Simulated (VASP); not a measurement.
# LiTlF4 (P4/mmm) in VASP: reference runs

Reference runs on LiTlF4: the cell as given.

Program: VASP 6.6.1. These are calculated values, not measurements. Logs are shortened: lines on timing, memory, paths and dates and some standing lists are left out, and cuts for length are marked.

## Step 1: Starting point

It takes space group P4/mmm (No. 123, tetragonal). Conventional cell: a = 3.538 Å, b = 3.538 Å, c = 5.993 Å, α = 90.00°, β = 90.00°, γ = 90.00°. Around Li (site symmetry 4/mmm) lie 10 F at 2.37 to 2.58 Å. Tl (site symmetry 4/mmm) has 10 F at 2.37 to 2.58 Å as nearest neighbours. F (site symmetry 4mm) is surrounded by 1 F at 1.26 Å. F (site symmetry 4mm) has 1 F at 1.26 Å as nearest neighbours.

The cell was built by a generator and needn't be a form met in nature.

## Step 2: Single point, PBE

INCAR

```
SYSTEM = LiTlF4
PREC = Accurate
ENCUT = 520
EDIFF = 1E-7
ISMEAR = -1
SIGMA = 0.05
LREAL = .False.
LASPH = .True.
NELM = 60
ALGO = Normal
ISIF = 2
LWAVE = .False.
LCHARG = .False.
GGA = PE
NBANDS = 31
```

KPOINTS

```
regular mesh
0
Gamma
  8 8 5
  0 0 0
```

POSCAR

```
LiTlF4
1.0
    3.5382367400      0.0000000000      0.0000000000
    0.0000000000      3.5382367400      0.0000000000
    0.0000000000      0.0000000000      5.9925864300
Li Tl F
1 1 4
Direct
    0.5000000000      0.5000000000      0.5000000000
    0.0000000000      0.0000000000      0.0000000000
    0.0000000000      0.0000000000      0.6049659800
    0.5000000000      0.5000000000      0.1051210000
    0.5000000000      0.5000000000      0.8948790000
    0.0000000000      0.0000000000      0.3950340200
```

Potentials or basis: VASP PAW PBE potentials, release 64 (Li_sv, Tl_d, F).

Started as:

```bash
cat potpaw_PBE.64/Li_sv/POTCAR potpaw_PBE.64/Tl_d/POTCAR potpaw_PBE.64/F/POTCAR > POTCAR
mpirun -np 1 vasp_std > vasp.out
```

OUTCAR:

```text
SYSTEM = LiTlF4
   PREC = Accurate
   ENCUT = 520
   EDIFF = 1E-7
   ISMEAR = -1
   LREAL = .False.
   LASPH = .True.
   NELM = 60
   ISIF = 2
   GGA = PE

 ion  position               nearest neighbor table
   1  0.500  0.500  0.500-
   2  0.000  0.000  0.000-   3 2.37   6 2.37   5 2.58   4 2.58   4 2.58   5 2.58   4 2.58   5 2.58
                             4 2.58   5 2.58
   3  0.000  0.000  0.605-   6 1.26   2 2.37
   4  0.500  0.500  0.105-   5 1.26   2 2.58   2 2.58   2 2.58   2 2.58
   5  0.500  0.500  0.895-   4 1.26   2 2.58   2 2.58   2 2.58   2 2.58
   6  0.000  0.000  0.395-   3 1.26   2 2.37

  LATTYP: Found a simple tetragonal cell.
 ALAT       =     3.5382367400
 C/A-ratio  =     1.6936646331

  Lattice vectors:

 A1 = (   3.5382367400,   0.0000000000,   0.0000000000)
 A2 = (   0.0000000000,   3.5382367400,   0.0000000000)
 A3 = (   0.0000000000,   0.0000000000,   5.9925864300)

Analysis of symmetry for initial positions (statically):
=====================================================================
 Subroutine PRICEL returns:
 Original cell was already a primitive cell.

 Routine SETGRP: Setting up the symmetry group for a
 simple tetragonal supercell.

 Subroutine GETGRP returns: Found 16 space group operations
 (whereof 16 operations were pure point group operations)
 out of a pool of 16 trial point group operations.

The static configuration has the point symmetry D_4h.

Analysis of symmetry for dynamics (positions and initial velocities):
=====================================================================
 Subroutine PRICEL returns:
 Original cell was already a primitive cell.

 Routine SETGRP: Setting up the symmetry group for a
 simple tetragonal supercell.

 Subroutine GETGRP returns: Found 16 space group operations
 (whereof 16 operations were pure point group operations)
 out of a pool of 16 trial point group operations.

The dynamic configuration has the point symmetry D_4h.

 Subroutine INISYM returns: Found 16 space group operations
 (whereof 16 operations are pure point group operations),
 and found     1 'primitive' translations

----------------------------------------------------------------------------------------

                                     Primitive cell

  volume of cell :      75.0219

  direct lattice vectors                    reciprocal lattice vectors
     3.538236740  0.000000000  0.000000000     0.282626651  0.000000000  0.000000000
     0.000000000  3.538236740  0.000000000     0.000000000  0.282626651  0.000000000
     0.000000000  0.000000000  5.992586430     0.000000000  0.000000000  0.166872854

  length of vectors
     3.538236740  3.538236740  5.992586430     0.282626651  0.282626651  0.166872854

  position of ions in fractional coordinates (direct lattice)
     0.500000000  0.500000000  0.500000000
     0.000000000  0.000000000  0.000000000
     0.000000000  0.000000000  0.604965980
     0.500000000  0.500000000  0.105121000
     0.500000000  0.500000000  0.894879000
     0.000000000  0.000000000  0.395034020

  ion indices of the primitive-cell ions
   primitive index   ion index
                 1           1
                 2           2
                 3           3
                 4           4
                 5           5
                 6           6

----------------------------------------------------------------------------------------

 KPOINTS: regular mesh

Automatic generation of k-mesh.
 Grid dimensions read from file:
 generate k-points for:    8    8    5

 Generating k-lattice:

  Cartesian coordinates                     Fractional coordinates (reciprocal lattice)
     0.035328331  0.000000000  0.000000000     0.125000000  0.000000000  0.000000000
     0.000000000  0.035328331  0.000000000     0.000000000  0.125000000  0.000000000
     0.000000000  0.000000000  0.033374571     0.000000000  0.000000000  0.200000000

  Length of vectors
     0.035328331  0.035328331  0.033374571

  Shift w.r.t. Gamma in fractional coordinates (k-lattice)
     0.000000000  0.000000000  0.000000000

 Subroutine IBZKPT returns following result:
 ===========================================

 Found     45 irreducible k-points:

 Following reciprocal coordinates:
            Coordinates               Weight
  0.000000  0.000000  0.000000      1.000000
  0.125000  0.000000  0.000000      4.000000
  0.250000  0.000000  0.000000      4.000000
  0.375000  0.000000  0.000000      4.000000
  0.500000  0.000000  0.000000      2.000000
  0.125000  0.125000  0.000000      4.000000
[... 16 lines left out ...]
  0.375000  0.125000  0.200000     16.000000
  0.500000  0.125000  0.200000      8.000000
 [... further k-points ...]
   k-points           NKPTS =     45   k-points in BZ     NKDIM =     45   number of bands    NBANDS=     31
   number of dos      NEDOS =    301   number of ions     NIONS =      6
   total plane-waves  NPLWV =  37632
   dimension x,y,z NGX =    28 NGY =   28 NGZ =   48
   dimension x,y,z NGXF=    56 NGYF=   56 NGZF=   96
   ions per type =               1   1   4
   NGX,Y,Z   is equivalent  to a cutoff of  13.16, 13.16, 13.32 a.u.
   NGXF,Y,Z  is equivalent  to a cutoff of  26.31, 26.31, 26.63 a.u.
 SYSTEM =  LiTlF4
   PREC   = accura    normal or accurate (medium, high low for compatibility)
   ISTART =      0    job   : 0-new  1-cont  2-samecut
   ICHARG =      2    charge: 1-file 2-atom 10-const
   ISPIN  =      1    spin polarized calculation?
   LNONCOLLINEAR =      F non collinear calculations
   LSORBIT =      F    spin-orbit coupling
   LASPH  =      T    aspherical Exc in radial PAW
   ENCUT  =  520.0 eV  38.22 Ry    6.18 a.u.   6.58  6.58 11.14*2*pi/ulx,y,z
   NELM   =     60;   NELMIN=  2; NELMDL= -5     # of ELM steps
   EDIFF  = 0.1E-06   stopping-criterion for ELM
   LREAL  =      F    real-space projection
   EDIFFG = 0.1E-05   stopping-criterion for IOM
   NSW    =      0    number of steps for IOM
   IBRION =     -1    ionic relax: 0-MD 1-quasi-New 2-CG
   NFREE  =      0    steps in history (QN), initial steepest desc. (CG)
   ISIF   =      2    stress and relaxation
   ISYM   =      2    0-nonsym 1-usesym 2-fastsym
   POTIM  = 0.5000    time-step for ionic-motion
   TEBEG  =    0.0;   TEEND  =   0.0 temperature during run
   PSTRESS=    0.0 pullay stress
   NELECT =      44.0000    total number of electrons
   NUPDOWN=      -1.0000    fix difference up-down
   EMIN   =  10.00;   EMAX   =-10.00  energy-range for DOS
   EFERMI =   0.00;   METHOD = LEGACY
   ISMEAR =    -1;   SIGMA  =   0.05  broadening in eV -4-tet -1-fermi 0-gaus
   EFERMI_NEDOS =   21; number of points for ismear=-14 and -15
   IALGO  =     38    algorithm
   IMIX   =      4    mixing-type and parameters
     AMIX     =   0.40;   BMIX     =  1.00
     AMIX_MAG =   1.60;   BMIX_MAG =  1.00
  volume/ion in A,a.u.               =      12.50        84.38
  Fermi-wavevector in a.u.,A,eV,Ry     =   1.370344  2.589575 25.549612  1.877843
  Thomas-Fermi vector in A             =   2.496139
   LORBIT       =      0    0 simple, 1 ext, 2 COOP (PROOUT), +10 PAW based schemes
   GGA     = PE    functional components
   LHFCALC =     F    Hartree Fock is set to
   AEXX    =    0.0000 exact exchange contribution
   IVDW    =     0    specifies the selected vdW correction
   LEPSILON=     F    determine dielectric tensor
   LRPA    =     F    only Hartree local field effects (RPA)
 non-spin polarized calculation
  energy-cutoff  :      520.00
  volume of cell :       75.02
 maximum number of plane-waves:      2063
 NGX is ok and might be reduce to    28
   NGX = 13   NGY = 13   NGZ = 23

 number of electron      44.0000062 magnetization

 Free energy of the ion-electron system (eV)
  ---------------------------------------------------
  ext. energy  EPLUGINS =         0.00000000
  ---------------------------------------------------
  free energy    TOTEN  =        -5.68356308 eV

  energy without entropy =       -5.64717024  energy(sigma->0) =       -5.66536666

 E-fermi :   6.5720     XC(G=0):  -9.8291

 val. band max:        6.5618303939   @ k =   0.5000   0.0000   0.2000
 cond. band min:       6.5723055105   @ k =   0.5000   0.1250   0.2000
 fundamental gap:      0.0104751166
 Fermi energy:         6.5719534632

 k-point     1 :       0.0000    0.0000    0.0000
  band No.  band energies     occupation
      1     -42.8957      2.00000
      2     -27.1779      2.00000
      3     -26.9391      2.00000
      4     -17.7894      2.00000
      5     -17.3338      2.00000
      6      -8.2222      2.00000
[... 23 lines left out ...]
     30      14.6966      0.00000
     31      14.6966      0.00000

 k-point     2 :       0.1250    0.0000    0.0000
  band No.  band energies     occupation
      1     -42.8955      2.00000
      2     -27.1744      2.00000
      3     -26.9341      2.00000
      4     -17.7747      2.00000
      5     -17.3428      2.00000
      6      -8.2050      2.00000
[... 23 lines left out ...]
     30      14.4734      0.00000
     31      14.6604      0.00000

 k-point     3 :       0.2500    0.0000    0.0000
  band No.  band energies     occupation
      1     -42.8951      2.00000
      2     -27.1666      2.00000
      3     -26.9225      2.00000
      4     -17.7376      2.00000
      5     -17.3672      2.00000
      6      -8.1614      2.00000
[... 23 lines left out ...]
     30      14.0564      0.00000
     31      15.9814      0.00000

 k-point     4 :       0.3750    0.0000    0.0000
  band No.  band energies     occupation
      1     -42.8947      2.00000
      2     -27.1589      2.00000
      3     -26.9107      2.00000
      4     -17.6940      2.00000
      5     -17.3990      2.00000
      6      -8.1143      2.00000
[... 635 lines left out ...]
     30      13.6964      0.00000
     31      15.8320      0.00000

 k-point    23 :       0.3750    0.1250    0.2000
  band No.  band energies     occupation
      1     -42.8945      2.00000
      2     -27.1548      2.00000
      3     -26.9099      2.00000
      4     -17.7016      2.00000
      5     -17.4011      2.00000
      6      -7.8748      2.00000
[... 23 lines left out ...]
     30      13.2883      0.00000
     31      16.0503      0.00000

 k-point    24 :       0.5000    0.1250    0.2000
  band No.  band energies     occupation
      1     -42.8943      2.00000
      2     -27.1520      2.00000
      3     -26.9054      2.00000
      4     -17.6884      2.00000
      5     -17.4082      2.00000
      6      -7.8570      2.00000
[... 23 lines left out ...]
     30      13.0251      0.00000
     31      16.7092      0.00000

 [... further k-points ...]

------------------------ aborting loop because EDIFF is reached ----------------------------------------

  FORCE on cell =-STRESS in cart. coord.  units (eV):
  Direction    XX          YY          ZZ          XY          YZ          ZX
  --------------------------------------------------------------------------------------
  -------------------------------------------------------------------------------------
  Total        9.4939260      9.4939260     76.7699013      0.0000000      0.0000000      0.0000000
  in kB      202.7534923    202.7534923   1639.5077830      0.0000000      0.0000000      0.0000000
  external PRESSURE =     681.6715892 kB  Pullay stress =       0.0000000 kB

 VOLUME and BASIS-vectors are now :
 -----------------------------------------------------------------------------
  energy-cutoff  :      520.00
  volume of cell :       75.02
      direct lattice vectors                 reciprocal lattice vectors
     3.538236740  0.000000000  0.000000000     0.282626651  0.000000000  0.000000000
     0.000000000  3.538236740  0.000000000     0.000000000  0.282626651  0.000000000
     0.000000000  0.000000000  5.992586430     0.000000000  0.000000000  0.166872854

 POSITION                                       TOTAL-FORCE (eV/Angst)
 -----------------------------------------------------------------------------------
      1.76912      1.76912      2.99629         0.000000     -0.000000      0.000000
      0.00000      0.00000      0.00000         0.000000     -0.000000      0.000000
      0.00000      0.00000      3.62531         0.000000      0.000000     24.937847
      1.76912      1.76912      0.62995         0.000000     -0.000000     28.423934
      1.76912      1.76912      5.36264         0.000000      0.000000    -28.423934
      0.00000      0.00000      2.36728        -0.000000      0.000000    -24.937847
 -----------------------------------------------------------------------------------
    total drift:                                0.000000      0.000000     -0.000000

  FREE ENERGIE OF THE ION-ELECTRON SYSTEM (eV)
  ---------------------------------------------------
  free  energy   TOTEN  =        -5.6835630764 eV

  energy  without entropy=       -5.6471702409  energy(sigma->0) =       -5.66536666
```

Wall time 70 s (1 thread of Intel Xeon 6975P-C (Granite Rapids), shared host); peak memory 0.24 GiB.

What came out:

- Free energy: -5.6836 eV
- Largest force: 28.424 eV/Å
- Band gap on the k mesh: none (metal or under the smearing width)

Forces in eV/Å, atoms in the order of the input:
```
Li    0.000   0.000   0.000
Tl    0.000   0.000   0.000
F     0.000   0.000  24.938
F     0.000   0.000  28.424
F     0.000   0.000 -28.424
F     0.000   0.000 -24.938
```

Caveat: the cutoff is under 1.25 times the usual one of these potentials, so pressure, stress and relaxed cells hold a basis-set (Pulay) error; the pressure on the cell as given is tens of GPa; the standard files for N, O and F lose accuracy on very short bonds; forces of over 1 eV/Å show positions far from the minimum, so gaps and moduli don't describe the material at rest. The run has no spin-orbit coupling, so splittings on Tl are missing.
